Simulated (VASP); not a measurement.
# CaAu2 (Cmmm) in VASP: single point with PBE

Aim: the single point of CaAu2 with PBE.

Everything below comes from runs of VASP 6.6.1. Logs are shortened: lines on timing, memory, paths and dates and some standing lists are left out, and cuts for length are marked.

## Step 1: The cell of the first run

Symmetry: Cmmm, No. 65, orthorhombic system. The conventional cell has a = 7.402 Å, b = 10.745 Å, c = 3.826 Å, α = 90.00°, β = 90.00°, γ = 90.00°. Ca (site symmetry m2m) has 8 Au at 3.02 to 3.11 Å and 4 Ca at 3.83 to 3.89 Å within 4.0 Å. Within 3.5 Å of Au (site symmetry m) lie 3 Au at 2.66 to 2.97 Å and 4 Ca at 3.02 to 3.11 Å.

The cell was generated, and may not be a known phase.

## Step 2: Single point, PBE

The input, INCAR:

```
PREC = Accurate ; ENCUT = 520
EDIFF = 1E-6 ; ISMEAR = 0
SIGMA = 0.1 ; LREAL = False
LASPH = True ; NELM = 100
ALGO = Normal ; ISIF = 2
LWAVE = False ; LCHARG = False
GGA = PE ; NBANDS = 41
```

The input, KPOINTS:

```
regular mesh
0
Gamma
  6 6 10
```

The input, POSCAR:

```
CaAu2
1.0
    3.7012129803     -5.3723025459      0.0000000000
    3.7012129803      5.3723025459      0.0000000000
    0.0000000000      0.0000000000      3.8258742199
Ca Au
2 4
Direct
    0.6938727040      0.3061272960      0.5000000000
    0.3061272960      0.6938727040      0.5000000000
    0.0768567880      0.3244749811      0.0000000000
    0.3244749811      0.0768567880      0.0000000000
    0.9231432120      0.6755250189      0.0000000000
    0.6755250189      0.9231432120      0.0000000000
```

Potentials or basis: VASP PAW PBE potentials, release 64 (Ca_sv, Au).

Run with:

```
$ cat potpaw_PBE.64/Ca_sv/POTCAR potpaw_PBE.64/Au/POTCAR > POTCAR
$ mpirun -np 1 vasp_std > vasp.out
```

OUTCAR:

```text
PREC = Accurate
   ENCUT = 520
   EDIFF = 1E-6
   ISMEAR = 0
   LREAL = False
   LASPH = True
   NELM = 100
   ISIF = 2
   GGA = PE

 ion  position               nearest neighbor table
   1  0.694  0.306  0.500-   4 3.02   5 3.02   4 3.02   5 3.02   3 3.11   3 3.11   6 3.11   6 3.11

   2  0.306  0.694  0.500-   3 3.02   6 3.02   3 3.02   6 3.02   5 3.11   4 3.11   5 3.11   4 3.11

   3  0.077  0.324  0.000-   4 2.66   5 2.81   6 2.97   2 3.02   2 3.02   1 3.11   1 3.11
   4  0.324  0.077  0.000-   3 2.66   6 2.81   5 2.97   1 3.02   1 3.02   2 3.11   2 3.11
   5  0.923  0.676  0.000-   6 2.66   3 2.81   4 2.97   1 3.02   1 3.02   2 3.11   2 3.11
   6  0.676  0.923  0.000-   5 2.66   4 2.81   3 2.97   2 3.02   2 3.02   1 3.11   1 3.11

  LATTYP: Found a base centered orthorhombic cell.
 ALAT       =     7.4024259606
 B/A-ratio  =     1.4514978129
 C/A-ratio  =     0.5168405926

  Lattice vectors:

 A1 = (   3.7012129803,  -5.3723025459,   0.0000000000)
 A2 = (   3.7012129803,   5.3723025459,   0.0000000000)
 A3 = (   0.0000000000,   0.0000000000,   3.8258742199)

Analysis of symmetry for initial positions (statically):
=====================================================================
 Subroutine PRICEL returns:
 Original cell was already a primitive cell.

 Routine SETGRP: Setting up the symmetry group for a
 base centered orthorhombic supercell.

 Subroutine GETGRP returns: Found  8 space group operations
 (whereof  8 operations were pure point group operations)
 out of a pool of  8 trial point group operations.

The static configuration has the point symmetry D_2h.

Analysis of symmetry for dynamics (positions and initial velocities):
=====================================================================
 Subroutine PRICEL returns:
 Original cell was already a primitive cell.

 Routine SETGRP: Setting up the symmetry group for a
 base centered orthorhombic supercell.

 Subroutine GETGRP returns: Found  8 space group operations
 (whereof  8 operations were pure point group operations)
 out of a pool of  8 trial point group operations.

The dynamic configuration has the point symmetry D_2h.

 Subroutine INISYM returns: Found  8 space group operations
 (whereof  8 operations are pure point group operations),
 and found     1 'primitive' translations

----------------------------------------------------------------------------------------

                                     Primitive cell

  volume of cell :     152.1476

  direct lattice vectors                    reciprocal lattice vectors
     3.701212980 -5.372302546  0.000000000     0.135090848 -0.093069963  0.000000000
     3.701212980  5.372302546  0.000000000     0.135090848  0.093069963  0.000000000
     0.000000000  0.000000000  3.825874220     0.000000000  0.000000000  0.261378169

  length of vectors
     6.523849490  6.523849490  3.825874220     0.164047418  0.164047418  0.261378169

  position of ions in fractional coordinates (direct lattice)
     0.693872704  0.306127296  0.500000000
     0.306127296  0.693872704  0.500000000
     0.076856788  0.324474981  0.000000000
     0.324474981  0.076856788  0.000000000
     0.923143212  0.675525019  0.000000000
     0.675525019  0.923143212  0.000000000

  ion indices of the primitive-cell ions
   primitive index   ion index
                 1           1
                 2           2
                 3           3
                 4           4
                 5           5
                 6           6

----------------------------------------------------------------------------------------

 KPOINTS: regular mesh

Automatic generation of k-mesh.
 Grid dimensions read from file:
 generate k-points for:    6    6   10

 Generating k-lattice:

  Cartesian coordinates                     Fractional coordinates (reciprocal lattice)
     0.022515141 -0.015511661  0.000000000     0.166666667 -0.000000000  0.000000000
     0.022515141  0.015511661  0.000000000    -0.000000000  0.166666667  0.000000000
     0.000000000  0.000000000  0.026137817     0.000000000  0.000000000  0.100000000

  Length of vectors
     0.027341236  0.027341236  0.026137817

  Shift w.r.t. Gamma in fractional coordinates (k-lattice)
     0.000000000  0.000000000  0.000000000

 Subroutine IBZKPT returns following result:
 ===========================================

 Found     78 irreducible k-points:

 Following reciprocal coordinates:
            Coordinates               Weight
  0.000000  0.000000  0.000000      1.000000
  0.166667  0.000000  0.000000      4.000000
  0.333333 -0.000000  0.000000      4.000000
  0.500000 -0.000000  0.000000      2.000000
  0.166667  0.166667  0.000000      2.000000
  0.333333  0.166667  0.000000      4.000000
[... 16 lines left out ...]
  0.333333  0.333333  0.100000      4.000000
  0.500000  0.333333  0.100000      8.000000
 [... further k-points ...]
   k-points           NKPTS =     78   k-points in BZ     NKDIM =     78   number of bands    NBANDS=     41
   number of dos      NEDOS =    301   number of ions     NIONS =      6
   total plane-waves  NPLWV =  70000
   dimension x,y,z NGX =    50 NGY =   50 NGZ =   28
   dimension x,y,z NGXF=   100 NGYF=  100 NGZF=   56
   ions per type =               2   4
   NGX,Y,Z   is equivalent  to a cutoff of  12.74, 12.74, 12.17 a.u.
   NGXF,Y,Z  is equivalent  to a cutoff of  25.48, 25.48, 24.33 a.u.
 SYSTEM =  unknown system
   PREC   = accura    normal or accurate (medium, high low for compatibility)
   ISTART =      0    job   : 0-new  1-cont  2-samecut
   ICHARG =      2    charge: 1-file 2-atom 10-const
   ISPIN  =      1    spin polarized calculation?
   LNONCOLLINEAR =      F non collinear calculations
   LSORBIT =      F    spin-orbit coupling
   LASPH  =      T    aspherical Exc in radial PAW
   ENCUT  =  520.0 eV  38.22 Ry    6.18 a.u.  12.13 12.13  7.11*2*pi/ulx,y,z
   NELM   =    100;   NELMIN=  2; NELMDL= -5     # of ELM steps
   EDIFF  = 0.1E-05   stopping-criterion for ELM
   LREAL  =      F    real-space projection
[... 7 lines left out ...]
   TEBEG  =    0.0;   TEEND  =   0.0 temperature during run
   PSTRESS=    0.0 pullay stress
   NELECT =      64.0000    total number of electrons
   NUPDOWN=      -1.0000    fix difference up-down
   EMIN   =  10.00;   EMAX   =-10.00  energy-range for DOS
   EFERMI =   0.00;   METHOD = LEGACY
   ISMEAR =     0;   SIGMA  =   0.10  broadening in eV -4-tet -1-fermi 0-gaus
   EFERMI_NEDOS =   21; number of points for ismear=-14 and -15
   IALGO  =     38    algorithm
   IMIX   =      4    mixing-type and parameters
     AMIX     =   0.40;   BMIX     =  1.00
     AMIX_MAG =   1.60;   BMIX_MAG =  1.00
  volume/ion in A,a.u.               =      25.36       171.12
  Fermi-wavevector in a.u.,A,eV,Ry     =   1.226629  2.317992 20.471566  1.504618
  Thomas-Fermi vector in A             =   2.361622
   LORBIT       =      0    0 simple, 1 ext, 2 COOP (PROOUT), +10 PAW based schemes
   GGA     = PE    functional components
   LHFCALC =     F    Hartree Fock is set to
   AEXX    =    0.0000 exact exchange contribution
   IVDW    =     0    specifies the selected vdW correction
   LEPSILON=     F    determine dielectric tensor
   LRPA    =     F    only Hartree local field effects (RPA)
 non-spin polarized calculation
 Gauss-broadening in eV      SIGMA  =   0.10
  energy-cutoff  :      520.00
  volume of cell :      152.15
 maximum number of plane-waves:      4120
 NGX is ok and might be reduce to    50
   NGX = 25   NGY = 25   NGZ = 15

 number of electron      64.0000001 magnetization

 Free energy of the ion-electron system (eV)
  ---------------------------------------------------
  ext. energy  EPLUGINS =         0.00000000
  ---------------------------------------------------
  free energy    TOTEN  =       -20.17751745 eV

  energy without entropy =      -20.16968436  energy(sigma->0) =      -20.17360090

 E-fermi :   4.8689     XC(G=0):  -9.9140

 val. band max:        4.8670993182   @ k =   0.5000  -0.0000   0.5000
 cond. band min:       4.8777278053   @ k =   0.0000   0.0000   0.2000
 fundamental gap:      0.0106284870
 Fermi energy:         4.8689398447

 k-point     1 :       0.0000    0.0000    0.0000
  band No.  band energies     occupation
      1     -36.3361      2.00000
      2     -36.3295      2.00000
      3     -17.4193      2.00000
      4     -17.4039      2.00000
      5     -17.3974      2.00000
      6     -17.3147      2.00000
[... 33 lines left out ...]
     40       8.6264      0.00000
     41       9.0047      0.00000

 k-point     2 :       0.1667    0.0000    0.0000
  band No.  band energies     occupation
      1     -36.3356      2.00000
      2     -36.3299      2.00000
      3     -17.4207      2.00000
      4     -17.4073      2.00000
      5     -17.3880      2.00000
      6     -17.3197      2.00000
[... 33 lines left out ...]
     40       8.6958      0.00000
     41       8.7719      0.00000

 k-point     3 :       0.3333   -0.0000    0.0000
  band No.  band energies     occupation
      1     -36.3345      2.00000
      2     -36.3311      2.00000
      3     -17.4235      2.00000
      4     -17.4080      2.00000
      5     -17.3715      2.00000
      6     -17.3333      2.00000
[... 33 lines left out ...]
     40       8.7384      0.00000
     41       8.8214      0.00000

 k-point     4 :       0.5000   -0.0000    0.0000
  band No.  band energies     occupation
      1     -36.3332      2.00000
      2     -36.3323      2.00000
      3     -17.4249      2.00000
      4     -17.4077      2.00000
      5     -17.3522      2.00000
      6     -17.3518      2.00000
[... 825 lines left out ...]
     40       8.8178      0.00000
     41       9.0274      0.00000

 k-point    23 :       0.3333    0.3333    0.1000
  band No.  band energies     occupation
      1     -36.3330      2.00000
      2     -36.3312      2.00000
      3     -17.4251      2.00000
      4     -17.4033      2.00000
      5     -17.3735      2.00000
      6     -17.3305      2.00000
[... 33 lines left out ...]
     40       8.5264      0.00000
     41       8.7501      0.00000

 k-point    24 :       0.5000    0.3333    0.1000
  band No.  band energies     occupation
      1     -36.3341      2.00000
      2     -36.3301      2.00000
      3     -17.4235      2.00000
      4     -17.4014      2.00000
      5     -17.3903      2.00000
      6     -17.3171      2.00000
[... 33 lines left out ...]
     40       8.8396      0.00000
     41       9.2030      0.00000

 [... further k-points ...]
[... 5 lines left out ...]
  --------------------------------------------------------------------------------------
  -------------------------------------------------------------------------------------
  Total        0.0250808     -0.0746426      0.0616965      0.0000000      0.0000000      0.0000000
  in kB        0.2641114     -0.7860176      0.6496900      0.0000000      0.0000000      0.0000000
  external PRESSURE =       0.0425946 kB  Pullay stress =       0.0000000 kB

 VOLUME and BASIS-vectors are now :
 -----------------------------------------------------------------------------
  energy-cutoff  :      520.00
  volume of cell :      152.15
      direct lattice vectors                 reciprocal lattice vectors
     3.701212980 -5.372302546  0.000000000     0.135090848 -0.093069963  0.000000000
     3.701212980  5.372302546  0.000000000     0.135090848  0.093069963  0.000000000
     0.000000000  0.000000000  3.825874220     0.000000000  0.000000000  0.261378169

 POSITION                                       TOTAL-FORCE (eV/Angst)
 -----------------------------------------------------------------------------------
      3.70121     -2.08309      1.91294        -0.000000      0.001885      0.000000
      3.70121      2.08309      1.91294        -0.000000     -0.001885      0.000000
      1.48541      1.33028      0.00000        -0.003981     -0.009740      0.000000
      1.48541     -1.33028      0.00000        -0.003981      0.009740      0.000000
      5.91701     -1.33028      0.00000         0.003981      0.009740      0.000000
      5.91701      1.33028      0.00000         0.003981     -0.009740      0.000000
 -----------------------------------------------------------------------------------
    total drift:                                0.000000      0.000000      0.000000

  FREE ENERGIE OF THE ION-ELECTRON SYSTEM (eV)
  ---------------------------------------------------
  free  energy   TOTEN  =       -20.1775174477 eV

  energy  without entropy=      -20.1696843576  energy(sigma->0) =      -20.17360090
```

It took 6.5 min on 1 thread of Intel Xeon Platinum 8124M at 3.00GHz (Skylake/Cascade Lake), shared host; peak memory 0.52 GiB.

Results:

* Free energy: -20.1775 eV
* Pressure: 0.0 GPa
* Largest force: 0.011 eV/Å
* Band gap on the k mesh: zero (bands 32 and 33 overlap by 1.07 eV)

Forces on the atoms (eV/Å):
```
Ca   0.000  0.002  0.000
Ca   0.000 -0.002  0.000
Au  -0.004 -0.010  0.000
Au  -0.004  0.010  0.000
Au   0.004  0.010  0.000
Au   0.004 -0.010  0.000
```

Levels at points of the mesh, in eV from the Fermi level:
| k point | band 29 | band 30 | band 31 | band 32 | band 33 | band 34 | band 35 | band 36 |
| --- | --- | --- | --- | --- | --- | --- | --- | --- |
| (0.00, 0.00, 0.00) | -2.58 | -2.24 | -2.02 | -0.52 | 0.00 | 0.39 | 1.63 | 2.67 |
| (0.50, 0.00, 0.00) | -3.15 | -2.94 | -2.03 | -1.34 | 1.22 | 1.67 | 2.64 | 2.74 |
| (0.50, 0.50, 0.00) | -2.77 | -2.53 | -2.51 | -1.90 | 1.29 | 1.91 | 2.19 | 2.50 |
| (0.00, 0.00, 0.50) | -2.57 | -1.99 | -1.88 | -1.17 | 0.30 | 1.02 | 1.14 | 1.47 |
| (0.50, 0.00, 0.50) | -2.75 | -2.71 | -0.90 | -0.70 | -0.41 | 0.00 | 1.75 | 1.76 |
| (0.50, 0.50, 0.50) | -2.72 | -2.48 | -2.33 | 0.16 | 0.21 | 0.26 | 0.66 | 2.24 |

Caveat: spin-orbit coupling is left out, which moves the levels of the heavy elements.
